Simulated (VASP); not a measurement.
Level of theory: LDA (Ceperley-Alder, Perdew-Zunger), VASP's LDA PAW potentials (set 64) (plane waves; VASP).

Input for VASP

**POSCAR**
```
Bi
1
    2.3820732371    -2.4473297768    -0.6958030256
    2.3820732371     2.4473297768    -0.6958030256
    1.0479114597     0.0000000000     3.3276512226
Bi
2
Direct
  0.2502413912   0.2502413912   0.2502380112
  0.7497586088   0.7497586088   0.7497619888
```

### KPOINTS
```
kpoints
0
Gamma
 11 11 11
```

INCAR:
```
# general
SYSTEM  = Bi
PREC    = Accurate
ENCUT   = 500   # plane-wave cut-off (eV)
LREAL   = .False.   # projection in real space or not
LASPH   = .True.   # aspherical one-centre terms

# electronic loop
EDIFF   = 1E-6
NELM    = 100
ALGO    = Normal
LMAXMIX = 4

# smearing
ISMEAR  = 1   # Methfessel-Paxton
SIGMA   = 0.1   # width (eV)

# ions
IBRION  = 2
NSW     = 40   # most ionic steps
ISIF    = 3   # ions, shape and volume
EDIFFG  = -0.02   # ionic stop
PSTRESS = 450   # kbar

# output
LWAVE   = .False.
LCHARG  = .False.
```

POTCAR, in this order: Bi_d (LDA.64 set). Program: vasp_std.

What VASP printed:

### OSZICAR
```
       N       E                     dE             d eps       ncg     rms          rms(c)
DAV:   1     0.293563341482E+03    0.29356E+03   -0.16510E+04 13935   0.219E+03
DAV:   2     0.146563868070E+02   -0.27891E+03   -0.27405E+03 14016   0.486E+02
DAV:   3    -0.660145540859E+01   -0.21258E+02   -0.20762E+02 16127   0.152E+02
DAV:   4    -0.727519075442E+01   -0.67374E+00   -0.67125E+00 16445   0.277E+01
DAV:   5    -0.730629654082E+01   -0.31106E-01   -0.31099E-01 19150   0.544E+00    0.129E+00
DAV:   6    -0.727038821324E+01    0.35908E-01   -0.31389E-02 18845   0.231E+00    0.678E-01
DAV:   7    -0.725245036581E+01    0.17938E-01   -0.13187E-02 18795   0.166E+00    0.105E-01
DAV:   8    -0.725165568816E+01    0.79468E-03   -0.74860E-04 15980   0.366E-01    0.196E-02
DAV:   9    -0.725165994489E+01   -0.42567E-05   -0.22535E-05 21548   0.453E-02    0.124E-02
DAV:  10    -0.725165760459E+01    0.23403E-05   -0.33387E-06 13366   0.193E-02    0.104E-03
DAV:  11    -0.725165760914E+01   -0.45561E-08   -0.18940E-07  9189   0.573E-03
   1 F= 0.46479896E+01 E0= 0.46479766E+01  d E =0.464799E+01
       N       E                     dE             d eps       ncg     rms          rms(c)
DAV:   1    -0.742190725651E+01   -0.17025E+00   -0.85873E+00 15533   0.261E+01    0.225E+00
DAV:   2    -0.726825360968E+01    0.15365E+00   -0.41925E-01 15406   0.848E+00    0.139E+00
DAV:   3    -0.718615562334E+01    0.82098E-01   -0.21600E-01 18919   0.668E+00    0.209E-01
DAV:   4    -0.718813189218E+01   -0.19763E-02   -0.34550E-02 15313   0.254E+00    0.109E-01
DAV:   5    -0.718802168978E+01    0.11020E-03   -0.16156E-03 19565   0.738E-01    0.134E-02
DAV:   6    -0.718802881530E+01   -0.71255E-05   -0.13601E-04 17259   0.123E-01    0.112E-02
DAV:   7    -0.718802658999E+01    0.22253E-05   -0.24544E-05 19018   0.878E-02    0.482E-03
DAV:   8    -0.718802604122E+01    0.54877E-06   -0.19815E-06  9187   0.264E-02
   2 F= 0.46429741E+01 E0= 0.46429935E+01  d E =-.501553E-02
       N       E                     dE             d eps       ncg     rms          rms(c)
DAV:   1    -0.726842604310E+01   -0.80399E-01   -0.16153E+00 15498   0.118E+01    0.984E-01
DAV:   2    -0.723841067172E+01    0.30015E-01   -0.79092E-02 15525   0.421E+00    0.596E-01
DAV:   3    -0.722319525802E+01    0.15215E-01   -0.39213E-02 18945   0.305E+00    0.951E-02
DAV:   4    -0.722367063370E+01   -0.47538E-03   -0.74178E-03 15225   0.118E+00    0.479E-02
DAV:   5    -0.722365049586E+01    0.20138E-04   -0.28554E-04 19751   0.282E-01    0.864E-03
DAV:   6    -0.722364974803E+01    0.74783E-06   -0.24463E-05 20170   0.555E-02    0.416E-03
DAV:   7    -0.722364952562E+01    0.22241E-06   -0.38319E-06 13846   0.336E-02
   3 F= 0.46379421E+01 E0= 0.46381946E+01  d E =-.100475E-01
       N       E                     dE             d eps       ncg     rms          rms(c)
DAV:   1    -0.722288534981E+01    0.76440E-03   -0.11322E-03 15606   0.306E-01    0.262E-02
DAV:   2    -0.722286418760E+01    0.21162E-04   -0.55818E-05 16799   0.124E-01    0.158E-02
DAV:   3    -0.722285357157E+01    0.10616E-04   -0.26563E-05 19065   0.848E-02    0.250E-03
DAV:   4    -0.722285396096E+01   -0.38939E-06   -0.55584E-06 14636   0.320E-02
   4 F= 0.46379414E+01 E0= 0.46381950E+01  d E =-.100482E-01
       N       E                     dE             d eps       ncg     rms          rms(c)
DAV:   1    -0.730537785843E+01   -0.82524E-01   -0.35898E-01 15678   0.109E+01    0.598E-01
DAV:   2    -0.729488525678E+01    0.10493E-01   -0.21037E-02 16178   0.267E+00    0.245E-01
DAV:   3    -0.729283726804E+01    0.20480E-02   -0.87086E-03 18903   0.163E+00    0.296E-02
DAV:   4    -0.729285887703E+01   -0.21609E-04   -0.28746E-04 15557   0.191E-01    0.132E-02
DAV:   5    -0.729286952917E+01   -0.10652E-04   -0.49831E-05 18364   0.806E-02    0.742E-03
DAV:   6    -0.729286960268E+01   -0.73504E-07   -0.28758E-06 13281   0.195E-02
   5 F= 0.46385277E+01 E0= 0.46387630E+01  d E =0.586303E-03
       N       E                     dE             d eps       ncg     rms          rms(c)
DAV:   1    -0.724741848195E+01    0.45451E-01   -0.20177E-01 15669   0.810E+00    0.452E-01
DAV:   2    -0.724142015376E+01    0.59983E-02   -0.12045E-02 16162   0.202E+00    0.185E-01
DAV:   3    -0.724026590971E+01    0.11542E-02   -0.48772E-03 18919   0.123E+00    0.218E-02
DAV:   4    -0.724027890373E+01   -0.12994E-04   -0.16018E-04 15209   0.141E-01    0.100E-02
DAV:   5    -0.724028540533E+01   -0.65016E-05   -0.28328E-05 18010   0.585E-02    0.542E-03
DAV:   6    -0.724028548137E+01   -0.76043E-07   -0.14819E-06  9670   0.146E-02
   6 F= 0.46378721E+01 E0= 0.46381219E+01  d E =-.692948E-04
```

**OUTCAR**
```
------------------------ aborting loop because EDIFF is reached ----------------------------------------
  FORCE on cell =-STRESS in cart. coord.  units (eV):
  Direction    XX          YY          ZZ          XY          YZ          ZX
  --------------------------------------------------------------------------------------
  Total       11.8763944     11.8849648     11.8726978      0.0000000      0.0000000     -0.0000338
  in kB      449.9332007    450.2578873    449.7931582      0.0000000      0.0000000     -0.0012822
  external PRESSURE =      -0.0052513 kB  Pullay stress =     450.0000000 kB
  volume of cell :       42.29
      direct lattice vectors                 reciprocal lattice vectors
     2.357239701 -2.463196478 -0.715442529     0.194229427 -0.202988273 -0.058921132
     2.357239701  2.463196478 -0.715442529     0.194229427  0.202988273 -0.058921132
     1.011624124  0.000000000  3.334748805     0.083340606  0.000000000  0.274590587
 POSITION                                       TOTAL-FORCE (eV/Angst)
 -----------------------------------------------------------------------------------
      1.43222      0.00000      0.47619        -0.012404      0.000000     -0.004080
      4.29388      0.00000      1.42767         0.012404      0.000000      0.004080
 -----------------------------------------------------------------------------------
    total drift:                                0.000000      0.000000      0.000000
  FREE ENERGIE OF THE ION-ELECTRON SYSTEM (eV)
  ---------------------------------------------------
  free  energy   TOTEN  =        -7.2402854814 eV

  energy  without entropy=       -7.2395361959  energy(sigma->0) =       -7.24003572
  enthalpy is  TOTEN    =         4.6378721119 eV   P V=       11.8781575933

 reached required accuracy - stopping structural energy minimisation
```
(Selected blocks of OUTCAR.)

CONTCAR:
```
Bi
   1.00000000000000
     2.3572397011594242   -2.4631964780669908   -0.7154425289888946
     2.3572397011594242    2.4631964780669908   -0.7154425289888946
     1.0116241237280519    0.0000000000000000    3.3347488050525778
  Bi
     2
Direct
     0.2501215047820278    0.2501215047820278    0.2501203288312371
     0.7498784952179722    0.7498784952179722    0.7498796711687630
```

OUTCAR:
```
 val. band max:       13.4520068132   @ k =  -0.0909  -0.4545   0.2727

 cond. band min:      13.5166018014   @ k =  -0.0909  -0.1818   0.0909


 Fermi energy:        13.4900431916

 k-point     1 :       0.0000    0.0000    0.0000
  band No.  band energies     occupation
      1     -10.2072      2.00000
      2     -10.2071      2.00000
      3     -10.0937      2.00000
      4     -10.0936      2.00000
      5     -10.0929      2.00000
      6      -9.6653      2.00000
      7      -9.6649      2.00000
      8      -9.4609      2.00000
      9      -9.4608      2.00000
     10      -9.4605      2.00000
     11      -3.4897      2.00000
     12       6.7511      2.00000
     13      10.6370      2.00000
     14      10.6444      2.00000
     15      10.6455      2.00000
     16      16.8746      0.00000
     17      16.8788      0.00000
     18      22.0173      0.00000
     19      22.0225      0.00000

 k-point     2 :       0.0909    0.0000    0.0000
  band No.  band energies     occupation
      1     -10.1959      2.00000
      2     -10.1848      2.00000
      3     -10.0859      2.00000
      4     -10.0853      2.00000
      5     -10.0809      2.00000
      6      -9.6757      2.00000
      7      -9.6626      2.00000
      8      -9.4796      2.00000
      9      -9.4795      2.00000
     10      -9.4737      2.00000
     11      -3.3748      2.00000
     12       6.2408      2.00000
     13      10.7490      2.00000
     14      10.7852      2.00000
     15      10.7931      2.00000
     16      16.9354      0.00000
     17      17.5219      0.00000
     18      21.0994      0.00000
     19      21.5169      0.00000

 k-point     3 :       0.1818   -0.0000    0.0000
  band No.  band energies     occupation
      1     -10.1632      2.00000
      2     -10.1218      2.00000
      3     -10.0623      2.00000
      4     -10.0618      2.00000
      5     -10.0440      2.00000
      6      -9.7070      2.00000
      7      -9.6591      2.00000
...
```

Unless said otherwise, spin-orbit coupling is left out, though it shifts the bands of the heavy elements here.

The crystal is Bi in a cell derived from the A7 structure, but it's no longer A7: both the starting and the relaxed cell are nearly body-centred cubic, with eight near neighbours around each atom. This run relaxes it under an external pressure of 45 GPa. The result is a metal: the printed band maximum and minimum are only the levels next to the Fermi energy on this k-mesh, not the edges of a gap. Symmetry was kept, so distortions that lower it aren't found.
